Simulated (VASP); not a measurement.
OSZICAR of a VASP run on YN (space group Fm-3m):

### OSZICAR
```
       N       E                     dE             d eps       ncg     rms          rms(c)
DAV:   1     0.477320051004E+02    0.47732E+02   -0.74072E+03   384   0.108E+03
DAV:   2    -0.194738751209E+02   -0.67206E+02   -0.63303E+02   536   0.217E+02
DAV:   3    -0.218439855755E+02   -0.23701E+01   -0.23601E+01   512   0.392E+01
DAV:   4    -0.218952518803E+02   -0.51266E-01   -0.51237E-01   496   0.556E+00
DAV:   5    -0.218962449089E+02   -0.99303E-03   -0.99299E-03   496   0.675E-01    0.280E+01
DAV:   6    -0.184194982181E+02    0.34767E+01   -0.18381E+01   444   0.292E+01    0.298E+01
DAV:   7    -0.182257147131E+02    0.19378E+00   -0.14213E+00   500   0.869E+00    0.222E+01
DAV:   8    -0.182106104416E+02    0.15104E-01   -0.31663E-01   448   0.520E+00    0.798E+00
DAV:   9    -0.181965383822E+02    0.14072E-01   -0.51745E-02   432   0.193E+00    0.799E-01
DAV:  10    -0.181967513295E+02   -0.21295E-03   -0.93916E-04   468   0.304E-01    0.615E-01
DAV:  11    -0.181969511414E+02   -0.19981E-03   -0.52542E-04   468   0.255E-01    0.737E-02
DAV:  12    -0.181969534397E+02   -0.22984E-05   -0.41503E-05   500   0.554E-02    0.818E-02
DAV:  13    -0.181969525984E+02    0.84138E-06   -0.49980E-06   504   0.164E-02
   1 F= -.18196953E+02 E0= -.18195143E+02  d E =-.361979E-02
```

Question: Which electronic solver shows in the log?

Answer: It is blocked Davidson (ALGO = Normal, or the opening steps of other solvers). The INCAR had ALGO = Normal.

Question: Can the final energy be trusted as converged?

Answer: Self-consistency was reached. It stopped with EDIFF = 1E-6, NELM = 100 (PBE GGA, plane waves, VASP's PBE PAW potentials (set 64)).

The structure comes from a computed database's YN entry; how it stands against other phases isn't given here. The cell was scaled from that entry's and not relaxed at this level: it is stretched (cubic a = 4.983 Å, pressure about -9 GPa), so the energy isn't that of the equilibrium crystal.
